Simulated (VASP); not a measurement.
VASP runs on SrF2 (space group Fm-3m) share one base input (PBE GGA, plane waves, VASP's PBE PAW potentials (set 64)) and change the settings named in each case.

KPOINTS:
```
K-points
0
gamma
  7 7 7
0 0 0
```

File POSCAR:
```
SrF2
1
    0.0000000000     2.9103020000     2.9103020000
    2.9103020000     0.0000000000     2.9103020000
    2.9103020000     2.9103020000     0.0000000000
Sr F
1 2
Direct
  0.0000000000   0.0000000000   0.0000000000
  0.7500000000   0.7500000000   0.7500000000
  0.2500000000   0.2500000000   0.2500000000
```

### INCAR
```
LCHARG = .FALSE.
EDIFF = 1E-6   # SCF stop (eV)
PREC = Accurate
LWAVE = .FALSE.
ISIF = 2   # forces and stress, cell fixed
LMAXMIX = 4
NELM = 100   # most electronic steps
SIGMA = 0.01
LASPH = .TRUE.   # aspherical one-centre terms
ISMEAR = 0
GGA = PE   # PBE
ENCUT = 400
SYSTEM = SrF2
ALGO = Normal   # blocked Davidson
LREAL = .FALSE.
```

POTCAR, in this order: Sr_sv F (PBE.64 set). Program: vasp_std.

| change | E(σ→0) (eV/atom) | pressure (GPa) |
|---|---|---|
| base run | -5.7003 | -5.72 |
| ENCUT = 240 | -5.8665 | -129.47 |
| GGA_COMPAT = .FALSE., LNONCOLLINEAR = .TRUE., LSORBIT = .TRUE., MAGMOM = 0.0 0.0 0.0 0.0 0.0 0.0 0.0 0.0 0.0, program vasp_ncl | -5.7291 | -5.72 |
| GGA removed, GGA_COMPAT = .FALSE., LNONCOLLINEAR = .TRUE., LSORBIT = .TRUE., MAGMOM = 0.0 0.0 0.0 0.0 0.0 0.0 0.0 0.0 0.0, POTCAR Sr_sv F (LDA.64 set), program vasp_ncl | -6.2348 | [?] |

The pressures include the Pulay stress of the finite plane-wave basis. It dominates at 240 eV and is still several GPa at 400 eV, so they aren't the crystal's converged pressures at this volume.

Task: Fill in the missing entries.

Result: 
- GGA removed, GGA_COMPAT = .FALSE., LNONCOLLINEAR = .TRUE., LSORBIT = .TRUE., MAGMOM = 0.0 0.0 0.0 0.0 0.0 0.0 0.0 0.0 0.0, POTCAR Sr_sv F (LDA.64 set), program vasp_ncl, pressure (GPa): -12.60

Energies of different potentials or functionals have different zeros.

Left out are runs that ran out of time, are held back, or changed the cell or the kind of run, fixed moments of cells without a moment, rows past the twelfth, gaps on odd meshes, pressures of charged cells and columns that move by less than the noise.

The structure comes from a computed database's SrF2 entry; how it stands against other phases isn't given here. The cell was not relaxed at this level, its lattice was scaled by up to 2.5 %.
